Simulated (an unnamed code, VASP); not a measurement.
**NaWS3 in two plane-wave programs**

Aim: how closely do two programs agree when they are given the same cell, functional and k mesh? The cell is generated by rule, not measured, and may not be a known phase. The cell is taken from a series of runs on this material, whose earlier steps may have relaxed, scaled, displaced or heated it; both programs get it as it stands.

Method: plane waves, with VASP 6.6.1 beside it; LDA, in the unnamed code.

The structure was built from a prototype and need not be the compound's stable phase.

## 1. The structure

Symmetry: Pm-3m, No. 221, cubic system. Conventional cell: a = 4.980 Å, b = 4.980 Å, c = 4.980 Å, α = 90.00°, β = 90.00°, γ = 90.00°. Nearest to Na lie 12 S at 3.52 Å. Nearest to W lie 6 S at 2.49 Å. Nearest to S lie 2 W at 2.49 Å and 4 Na at 3.52 Å. Farther neighbours and most contacts between anions are not listed.

## 2. VASP: relaxation of cell and atoms, LDA

The relaxed volume is the usual yardstick between codes: in a stiff, nearly cubic crystal its relative difference is about their pressure difference at one cell divided by the bulk modulus.

Lines of VASP's logs that name or quote its potential files are left out.

Contents of INCAR:

```
  ALGO = Normal
  EDIFF = 1E-6
  EDIFFG = -0.01
  ENCUT = 600
  IBRION = 2
  ISIF = 3
  ISMEAR = -1
  LASPH = True
  LCHARG = False
  LREAL = False
  LWAVE = False
  NELM = 60
  NSW = 100
  PREC = Accurate
  SIGMA = 0.02
```

Contents of POSCAR:

```
NaWS3
1.0
    4.9797000000      0.0000000000      0.0000000000
    0.0000000000      4.9797000000      0.0000000000
    0.0000000000      0.0000000000      4.9797000000
Na W S
1 1 3
Direct
    0.0000000000      0.0000000000      0.0000000000
    0.5000000000      0.5000000000      0.5000000000
    0.5000000000      0.5000000000      0.0000000000
    0.5000000000      0.0000000000      0.5000000000
    0.0000000000      0.5000000000      0.5000000000
```

Contents of KPOINTS:

```
k-points
0
Gamma
  4 4 4
```

Potentials, in the order of the species: Na_pv, W_sv and S (LDA family, release 64).

On the command line:

```
$ mpirun -np 1 vasp_std > vasp.out
```

Numbers of over 12 decimals in the logs are rounded to 6 here.

Log:

```text
[banner, memory and clock lines left out]
POSCAR found type information on POSCAR NaW S
 POSCAR found :  3 types and       5 ions
 LDA part: xc-table for (Slater(with rela. corr.)+CA(PZ))
 , standard interpolation
 POSCAR, INCAR and KPOINTS ok, starting setup
 FFT: planning ... GRIDC
 FFT: planning ... GRID_SOFT
 FFT: planning ... GRID
 WAVECAR not read
 entering main loop
N       E                     dE             d eps       ncg     rms          rms(c)
DAV:   1     0.381420707871E+03    0.38142E+03   -0.21385E+04   532   0.178E+03
DAV:   2     0.889757169015E+01   -0.37252E+03   -0.36748E+03   482   0.434E+02
DAV:   3    -0.327429316797E+02   -0.41641E+02   -0.40568E+02   594   0.123E+02
DAV:   4    -0.345541789230E+02   -0.18112E+01   -0.17968E+01   537   0.254E+01
DAV:   5    -0.346114638163E+02   -0.57285E-01   -0.55191E-01   651   0.443E+00    0.185E+01
DAV:   6    -0.316007327503E+02    0.30107E+01   -0.28660E+01   481   0.253E+01    0.971E+00
DAV:   7    -0.309968889972E+02    0.60384E+00   -0.87196E+00   503   0.142E+01    0.576E+00
DAV:   8    -0.307526779895E+02    0.24421E+00   -0.12416E+00   540   0.681E+00    0.103E+00
DAV:   9    -0.307305320483E+02    0.22146E-01   -0.77393E-02   581   0.162E+00    0.463E-01
DAV:  10    -0.307296478671E+02    0.88418E-03   -0.43408E-02   496   0.121E+00    0.444E-01
DAV:  11    -0.307262998169E+02    0.33481E-02   -0.12198E-02   524   0.670E-01    0.106E-01
DAV:  12    -0.307263368218E+02   -0.37005E-04   -0.73278E-04   573   0.155E-01    0.353E-02
DAV:  13    -0.307263297455E+02    0.70762E-05   -0.70917E-05   587   0.533E-02    0.932E-03
DAV:  14    -0.307263294541E+02    0.29140E-06   -0.26086E-06   477   0.103E-02
   1 F= -.30726329E+02 E0= -.30718195E+02  d E =-.307263E+02
[...]
2 F= -.31313129E+02 E0= -.31304388E+02  d E =-.586800E+00
[...]
3 F= -.31782889E+02 E0= -.31774242E+02  d E =-.105656E+01
[...]
4 F= -.31782852E+02 E0= -.31774171E+02  d E =-.105652E+01
[...]
5 F= -.31782903E+02 E0= -.31774254E+02  d E =-.516569E-04
       N       E                     dE             d eps       ncg     rms          rms(c)
DAV:   1    -0.317837561516E+02   -0.85269E-03   -0.18651E-02   474   0.147E+00    0.300E-01
DAV:   2    -0.317831646509E+02    0.59150E-03   -0.21193E-03   467   0.406E-01    0.829E-02
DAV:   3    -0.317830346069E+02    0.13004E-03   -0.33737E-04   482   0.104E-01    0.343E-02
DAV:   4    -0.317830033321E+02    0.31275E-04   -0.89666E-05   495   0.772E-02    0.298E-02
DAV:   5    -0.317830011585E+02    0.21736E-05   -0.54861E-06   503   0.196E-02    0.917E-03
DAV:   6    -0.317830005600E+02    0.59845E-06   -0.10903E-06   251   0.765E-03
   6 F= -.31783001E+02 E0= -.31774337E+02  d E =-.148878E-03
[... lines that VASP prints between these steps are left out, but for these:]
 ZBRENT: interpolating
 ZBRENT: accuracy reached
 reached required accuracy - stopping structural energy minimisation
```

From OUTCAR (step 2):

```text
 ion  position               nearest neighbor table
   1  0.000  0.000  0.000-
   2  0.500  0.500  0.500-   3 2.49   4 2.49   5 2.49   3 2.49   4 2.49   5 2.49
   3  0.500  0.500  0.000-   2 2.49   2 2.49
   4  0.500  0.000  0.500-   2 2.49   2 2.49
   5  0.000  0.500  0.500-   2 2.49   2 2.49

----------------------------------------------------------------------------------------

  volume of cell :     123.4837

  direct lattice vectors                    reciprocal lattice vectors
     4.979700000  0.000000000  0.000000000     0.200815310  0.000000000  0.000000000
     0.000000000  4.979700000  0.000000000     0.000000000  0.200815310  0.000000000
     0.000000000  0.000000000  4.979700000     0.000000000  0.000000000  0.200815310

 Following reciprocal coordinates:
            Coordinates               Weight
  0.000000  0.000000  0.000000      1.000000
  0.250000  0.000000  0.000000      6.000000
  0.500000  0.000000  0.000000      3.000000
  0.250000  0.250000  0.000000     12.000000
  0.500000  0.250000  0.000000     12.000000
  0.500000  0.500000  0.000000      3.000000
  0.250000  0.250000  0.250000      8.000000
  0.500000  0.250000  0.250000     12.000000
  0.500000  0.500000  0.250000      6.000000
  0.500000  0.500000  0.500000      1.000000
   k-points           NKPTS =     10   k-points in BZ     NKDIM =     10   number of bands    NBANDS=     23
   number of dos      NEDOS =    301   number of ions     NIONS =      5
   total plane-waves  NPLWV =  64000
   dimension x,y,z NGX =    40 NGY =   40 NGZ =   40
   dimension x,y,z NGXF=    80 NGYF=   80 NGZF=   80
   ions per type =               1   1   3
   NGX,Y,Z   is equivalent  to a cutoff of  13.35, 13.35, 13.35 a.u.
   NGXF,Y,Z  is equivalent  to a cutoff of  26.71, 26.71, 26.71 a.u.
 SYSTEM =  unknown system
[...]
5     -19.4811      2.00000
      6     -19.4799      2.00000
      7     -19.4799      2.00000
      8      -9.4428      2.00000
      9      -7.9720      2.00000
     10      -7.9180      2.00000
     11      -0.8634      2.00000
     12       0.2291      2.00000
     13       0.2291      2.00000
     14       1.4750      2.00000
     15       1.4750      2.00000
     16       2.1418      2.00000
     17       2.7386      2.00000
     18       2.7641      2.00000
     19       3.4922      2.00000
     20       3.4922      2.00000
     21       5.0147      0.75424
     22       5.0147      0.75424
     23       5.4846      0.00000

 k-point     3 :       0.5000    0.0000    0.0000
  band No.  band energies     occupation
      1     -70.2329      2.00000
      2     -34.7166      2.00000
      3     -34.7089      2.00000
      4     -34.7089      2.00000
      5     -19.4823      2.00000
      6     -19.4798      2.00000
      7     -19.4798      2.00000
      8      -9.1750      2.00000
      9      -7.9548      2.00000
     10      -7.8247      2.00000
     11      -1.8007      2.00000
     12       0.5635      2.00000
     13       0.5635      2.00000
     14       0.6745      2.00000
     15       0.6745      2.00000
     16       1.4198      2.00000
     17       2.4667      2.00000
     18       2.7907      2.00000
     19       3.5243      2.00000
     20       3.5243      2.00000
     21       5.5089      0.00000
     22       6.1596      0.00000
     23       6.1596      0.00000

 k-point     4 :       0.2500    0.2500    0.0000
  band No.  band energies     occupation
      1     -70.2329      2.00000
      2     -34.7128      2.00000
      3     -34.7128      2.00000
      4     -34.7089      2.00000
      5     -19.4810      2.00000
      6     -19.4809      2.00000
      7     -19.4798      2.00000
      8      -9.1788      2.00000
      9      -7.9180      2.00000
     10      -7.8756      2.00000
     11      -1.0499      2.00000
     12      -0.5580      2.00000
     13       0.2064      2.00000
     14       0.3141      2.00000
     15       1.2266      2.00000
     16       1.9597      2.00000
     17       2.4197      2.00000
     18       2.4325      2.00000
     19       3.5394      2.00000
     20       5.0240      0.55070
     21       5.0357      0.34853
     22       5.0645      0.09537
     23       6.0735      0.00000

 k-point     5 :       0.5000    0.2500    0.0000
  band No.  band energies     occupation
      1     -70.2328      2.00000
      2     -34.7165      2.00000
      3     -34.7127      2.00000
      4     -34.7089      2.00000
      5     -19.4820      2.00000
      6     -19.4808      2.00000
      7     -19.4797      2.00000
      8      -8.8932      2.00000
      9      -7.8799      2.00000
     10      -7.7834      2.00000
     11      -1.8897      2.00000
     12      -0.5898      2.00000
     13      -0.5314      2.00000
     14       0.5945      2.00000
     15       0.6574      2.00000
     16       1.8282      2.00000
     17       1.9240      2.00000
     18       2.4908      2.00000
     19       3.6264      2.00000
     20       5.0445      0.23976
     21       5.9868      0.00000
     22       6.1360      0.00000
     23       6.1701      0.00000

------------------------ aborting loop because EDIFF is reached ----------------------------------------

  FORCE on cell =-STRESS in cart. coord.  units (eV):
  Direction    XX          YY          ZZ          XY          YZ          ZX
  --------------------------------------------------------------------------------------
  augment    60.59504    60.59504    60.59504     0.00000    -0.00000     0.00000
  -------------------------------------------------------------------------------------
  Total       -0.0072434     -0.0072434     -0.0072434      0.0000000      0.0000000     -0.0000000
  in kB       -0.1139641     -0.1139641     -0.1139641      0.0000000      0.0000000     -0.0000000
  external PRESSURE =      -0.1139641 kB  Pullay stress =       0.0000000 kB

 VOLUME and BASIS-vectors are now :
 -----------------------------------------------------------------------------
  energy-cutoff  :      600.00
  volume of cell :      101.83
      direct lattice vectors                 reciprocal lattice vectors
     4.669769252  0.000000000  0.000000000     0.214143343 -0.000000000 -0.000000000
     0.000000000  4.669769252 -0.000000000    -0.000000000  0.214143343 -0.000000000
     0.000000000  0.000000000  4.669769252    -0.000000000  0.000000000  0.214143343

 POSITION                                       TOTAL-FORCE (eV/Angst)
 -----------------------------------------------------------------------------------
      0.00000      0.00000      0.00000        -0.000000     -0.000000      0.000000
      2.33488      2.33488      2.33488         0.000000     -0.000000      0.000000
      2.33488      2.33488     -0.00000         0.000000      0.000000      0.000000
      2.33488      0.00000      2.33488         0.000000      0.000000      0.000000
      0.00000      2.33488      2.33488        -0.000000      0.000000      0.000000
 -----------------------------------------------------------------------------------
    total drift:                               -0.000000      0.000000     -0.000000

  FREE ENERGIE OF THE ION-ELECTRON SYSTEM (eV)
  ---------------------------------------------------
  free  energy   TOTEN  =       -31.7830005600 eV

  energy  without entropy=      -31.7656738949  energy(sigma->0) =      -31.77433723

 reached required accuracy - stopping structural energy minimisation

[... 5 further parts left out ...]
```

CONTCAR:

```
NaWS3
   1.00000000000000
     4.6697692520811955    0.0000000000000000    0.0000000000000000
     0.0000000000000000    4.6697692520811955   -0.0000000000000000
     0.0000000000000000    0.0000000000000000    4.6697692520811955
  Na              W               S
     1     1     3
Direct
     0.0000000000000000    0.0000000000000000    0.0000000000000000
     0.5000000000000000    0.5000000000000000    0.5000000000000000
     0.5000000000000000    0.5000000000000000    0.0000000000000000
     0.5000000000000000    0.0000000000000000    0.5000000000000000
     0.0000000000000000    0.5000000000000000    0.5000000000000000
```

This run has no spin polarisation, so a moment on W, if there is one, isn't seen. Its electron count is odd, so without a moment it is a metal by construction.

(Continued in part 2 of 2.)

[Lines on the potential files, build, host, timing and source positions are cut from VASP's logs without a mark.]

[Logs are printed without paths, hosts, clocks, repeated set-up lines and the standing remarks that a program may print on its own settings, such as how far it seeks lower states.]

[Hosts, paths, dates, database ids (printed as entryN), source tags and the programs' standing remarks are cut or masked in the printed files.]

[VASP runs that did not converge can be left out without a line of their own.]
